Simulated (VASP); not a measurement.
These are PBE GGA with D4 dispersion, VASP's PBE PAW potentials (set 64) (plane waves; VASP) values and carry that method's errors.

A VASP calculation is set up with these files.

**POSCAR**
```
Pt
1.9649220
  0.0000000000   1.0000001723   1.0000001723
  1.0000001723   0.0000000000   1.0000001723
  1.0000001723   1.0000001723   0.0000000000
Pt
1
Cart
  0.0000000000   0.0000000000   0.0000000000
```

### KPOINTS
```
k-points along high-symmetry lines
15
Line-mode
Reciprocal
  0.000000   0.000000   0.000000 ! GAMMA
  0.500000   0.000000   0.500000 ! X

  0.500000   0.000000   0.500000 ! X
  0.625000   0.250000   0.625000 ! U

  0.375000   0.375000   0.750000 ! K
  0.000000   0.000000   0.000000 ! GAMMA

  0.000000   0.000000   0.000000 ! GAMMA
  0.500000   0.500000   0.500000 ! L

  0.500000   0.500000   0.500000 ! L
  0.500000   0.250000   0.750000 ! W

  0.500000   0.250000   0.750000 ! W
  0.500000   0.000000   0.500000 ! X
```

**INCAR**
```
SYSTEM = Pt
PREC = Accurate
ENCUT = 520
EDIFF = 1E-7
NELM = 100
ALGO = Normal
LREAL = .FALSE.
LASPH = .TRUE.
ISMEAR = 0
SIGMA = 0.05
GGA = PE
IVDW = 13
LMAXMIX = 6
LWAVE = .FALSE.
LCHARG = .FALSE.
LORBIT = 11
ICHARG = 11
```

POTCAR, in this order: Pt (PBE.64 set). Program: vasp_std. Read from the step before: CHGCAR.

Output of the run:

**OUTCAR**
```
 ion  position               nearest neighbor table
   1  0.000  0.000  0.000-
  LATTYP: Found a face centered cubic cell.
 ALAT       =     3.9298446772
 Subroutine PRICEL returns:
 Original cell was already a primitive cell.
 Subroutine GETGRP returns: Found 48 space group operations
The static configuration has the point symmetry O_h .
The dynamic configuration has the point symmetry O_h .
 Subroutine INISYM returns: Found 48 space group operations
   k-points           NKPTS =     90   k-points in BZ     NKDIM =     90   number of bands    NBANDS=      9
   number of dos      NEDOS =    301   number of ions     NIONS =      1
   total plane-waves  NPLWV =  13824
   dimension x,y,z NGX =    24 NGY =   24 NGZ =   24
   dimension x,y,z NGXF=    48 NGYF=   48 NGZF=   48
   ions per type =               1
   PREC   = accura    normal or accurate (medium, high low for compatibility)
   ISTART =      0    job   : 0-new  1-cont  2-samecut
   ICHARG =     11    charge: 1-file 2-atom 10-const
   ISPIN  =      1    spin polarized calculation?
   LNONCOLLINEAR =      F non collinear calculations
   LSORBIT =      F    spin-orbit coupling
   INIWAV =      1    electr: 0-lowe 1-rand  2-diag
   ENCUT  =  520.0 eV  38.22 Ry    6.18 a.u.   5.17  5.17  5.17*2*pi/ulx,y,z
   NELM   =    100;   NELMIN=  2; NELMDL= -5     # of ELM steps
   EDIFF  = 0.1E-06   stopping-criterion for ELM
   LREAL  =      F    real-space projection
   NLSPLINE    = F    spline interpolate recip. space projectors
   LMAXMIX     =    6 max onsite mixed and CHGCAR
   VOSKOWN=      0    Vosko Wilk Nusair interpolation
   EDIFFG = 0.1E-05   stopping-criterion for IOM
   NSW    =      0    number of steps for IOM
   NBLOCK =      1;   KBLOCK =      1    inner block; outer block
   IBRION =     -1    ionic relax: 0-MD 1-quasi-New 2-CG
   NFREE  =      0    steps in history (QN), initial steepest desc. (CG)
   ISIF   =      2    stress and relaxation
   ISYM   =      2    0-nonsym 1-usesym 2-fastsym
   TEIN   =    0.0    initial temperature
   TEBEG  =    0.0;   TEEND  =   0.0 temperature during run
   SMASS  =  -3.00    Nose mass-parameter (am)
   PSTRESS=    0.0 pullay stress
   NELECT =      10.0000    total number of electrons
   EFERMI =   0.00;   METHOD = LEGACY
   ISMEAR =     0;   SIGMA  =   0.05  broadening in eV -4-tet -1-fermi 0-gaus
   IALGO  =     38    algorithm
   LDIAG  =      T    sub-space diagonalisation (order eigenvalues)
   IMIX   =      4    mixing-type and parameters
     AMIX     =   0.40;   BMIX     =  1.00
     AMIX_MAG =   1.60;   BMIX_MAG =  1.00
     AMIN     =   0.10
   GGA     = PE    functional components
   VOSKOWN =     0    Vosko Wilk Nusair interpolation
   LHFCALC =     F    Hartree Fock is set to
   LHFONE  =     F    Hartree Fock one center treatment
   AEXX    =    0.0000 exact exchange contribution
   IVDW    =    13    specifies the selected vdW correction
   LEPSILON=     F    determine dielectric tensor
   LRPA    =     F    only Hartree local field effects (RPA)
  energy-cutoff  :      520.00
  volume of cell :       15.17
      direct lattice vectors                 reciprocal lattice vectors
     0.000000000  1.964922339  1.964922339    -0.254462983  0.254462983  0.254462983
     1.964922339  0.000000000  1.964922339     0.254462983 -0.254462983  0.254462983
     1.964922339  1.964922339  0.000000000     0.254462983  0.254462983 -0.254462983
 k-point     1 :   0.0000 0.0000 0.0000  plane waves:     411
 k-point     2 :   0.0357 0.0000 0.0357  plane waves:     411
 k-point     3 :   0.0714 0.0000 0.0714  plane waves:     407
 k-point     4 :   0.1071 0.0000 0.1071  plane waves:     399
 k-point     5 :   0.1429 0.0000 0.1429  plane waves:     399
 k-point     6 :   0.1786 0.0000 0.1786  plane waves:     407
 k-point     7 :   0.2143 0.0000 0.2143  plane waves:     415
 k-point     8 :   0.2500 0.0000 0.2500  plane waves:     415
 k-point     9 :   0.2857 0.0000 0.2857  plane waves:     415
 k-point    10 :   0.3214 0.0000 0.3214  plane waves:     419
 k-point    11 :   0.3571 0.0000 0.3571  plane waves:     420
...
```

### OSZICAR
```
       N       E                     dE             d eps       ncg     rms          rms(c)
DAV:   1     0.384902981904E+02    0.38490E+02   -0.55284E+03  1692   0.102E+03
DAV:   2    -0.553254323155E+01   -0.44023E+02   -0.41808E+02  1760   0.186E+02
DAV:   3    -0.593426859488E+01   -0.40173E+00   -0.39645E+00  1850   0.180E+01
DAV:   4    -0.593593093028E+01   -0.16623E-02   -0.16623E-02  1847   0.121E+00
DAV:   5    -0.593594421218E+01   -0.13282E-04   -0.13282E-04  1847   0.965E-02
DAV:   6    -0.593594436372E+01   -0.15154E-06   -0.15100E-06  1901   0.934E-03
DAV:   7    -0.593594436441E+01   -0.69178E-09   -0.17302E-08  1797   0.938E-04
   1 F= -.67040607E+01 E0= -.67036154E+01  d E =-.890717E-03
```

OUTCAR:
```
 val. band max:       11.3551517915   @ k =   0.5804   0.1607   0.5804

 cond. band min:      11.4130149309   @ k =   0.5714   0.1429   0.5714



 k-point     1 :       0.0000    0.0000    0.0000
  band No.  band energies     occupation
      1       1.0003      2.00000
      2       7.3984      2.00000
      3       7.3984      2.00000
      4       7.3984      2.00000
      5       9.5336      2.00000
      6       9.5336      2.00000
      7      25.8041      0.00000
      8      30.7383      0.00000
      9      30.7383      0.00000

 k-point     2 :       0.0357    0.0000    0.0357
  band No.  band energies     occupation
      1       1.0688      2.00000
      2       7.3527      2.00000
      3       7.4335      2.00000
      4       7.4335      2.00000
      5       9.4830      2.00000
      6       9.5516      2.00000
      7      25.9121      0.00000
      8      30.5128      0.00000
      9      30.7542      0.00000

 k-point     3 :       0.0714    0.0000    0.0714
  band No.  band energies     occupation
      1       1.2723      2.00000
      2       7.2203      2.00000
      3       7.5387      2.00000
      4       7.5387      2.00000
      5       9.3362      2.00000
      6       9.6052      2.00000
      7      26.2300      0.00000
      8      30.0169      0.00000
      9      30.7831      0.00000

 k-point     4 :       0.1071    0.0000    0.1071
  band No.  band energies     occupation
      1       1.6042      2.00000
      2       7.0138      2.00000
      3       7.7128      2.00000
      4       7.7128      2.00000
      5       9.1088      2.00000
      6       9.6923      2.00000
      7      26.7401      0.00000
      8      29.5041      0.00000
      9      30.7628      0.00000

 k-point     5 :       0.1429    0.0000    0.1429
  band No.  band energies     occupation
      1       2.0514      2.00000
      2       6.7515      2.00000
      3       7.9537      2.00000
      4       7.9537      2.00000
...
```

The density is held fixed in this step, so its total energy and stress have no physical meaning. Unless said otherwise, spin-orbit coupling is left out, though it shifts the bands of the heavy elements here.

The crystal is Pt in the fcc structure. It was relaxed first. It is a metal with no gap: the "val. band max" and "cond. band min" lines only give the highest filled and lowest empty levels at the sampled k-points, and the space between them comes from the spacing of these points.
